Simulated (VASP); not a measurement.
Computed with PBE GGA, VASP's PBE PAW potentials (set 64) (plane waves; VASP 6.6.1).

VASP ran on this input.

POSCAR:
```
HfS2
1
    1.8513000000    -3.2065450000     0.0000000000
    1.8513000000     3.2065450000     0.0000000000
    0.0000000000     0.0000000000     5.9670000000
Hf S
1 2
Direct
  0.0000000000   0.0000000000   0.0000000000
  0.3333330000   0.6666670000   0.2500000000
  0.6666670000   0.3333330000   0.7500000000
```

### INCAR
```
ALGO  =  Normal
EDIFF  =  1E-6
ENCUT  =  400
GGA  =  PE
ISIF  =  2
ISMEAR  =  0
LASPH  =  .TRUE.
LCHARG  =  .FALSE.
LMAXMIX  =  6
LREAL  =  .FALSE.
LWAVE  =  .FALSE.
NBANDS  =  19
NELM  =  100
PREC  =  Accurate
SIGMA  =  0.05
SYSTEM  =  HfS2
```

KPOINTS:
```
kpoints
0
gamma
6 6 4
0 0 0
```

POTCAR, in this order: Hf_pv S (PBE.64 set). Program: vasp_std.

Unless said otherwise, spin-orbit coupling is left out, though it shifts the bands of the heavy elements here.

**Question.** Predict the energy per atom (σ→0), pressure, band gap (on the k-mesh).

**Answer.** 
```
Item                              Result
------------------------  --------------
energy per atom (σ→0)     -7.604 eV/atom
band gap (on the k-mesh)         1.02 eV
pressure                       -4.90 GPa
```

File OSZICAR:
```
...
DAV:   8    -0.228156728235E+02    0.22626E-01   -0.13624E-01  1009   0.195E+00    0.126E+00
DAV:   9    -0.228104142374E+02    0.52586E-02   -0.22538E-02  1093   0.830E-01    0.520E-01
DAV:  10    -0.228105512749E+02   -0.13704E-03   -0.42830E-03  1052   0.331E-01    0.227E-01
DAV:  11    -0.228105773275E+02   -0.26053E-04   -0.13304E-04  1195   0.715E-02    0.101E-01
DAV:  12    -0.228105796410E+02   -0.23135E-05   -0.33606E-05  1025   0.293E-02    0.187E-02
DAV:  13    -0.228105817200E+02   -0.20790E-05   -0.57480E-06  1158   0.122E-02    0.993E-03
DAV:  14    -0.228105819188E+02   -0.19882E-06   -0.79156E-07   795   0.540E-03
   1 F= -.22810582E+02 E0= -.22810582E+02  d E =-.772820E-19
```

The compound is HfS2 in the 1T layered structure. The cell was not relaxed at this level. The run is one of a series of settings (NBANDS = 19 against the base run), some of them coarse on purpose.
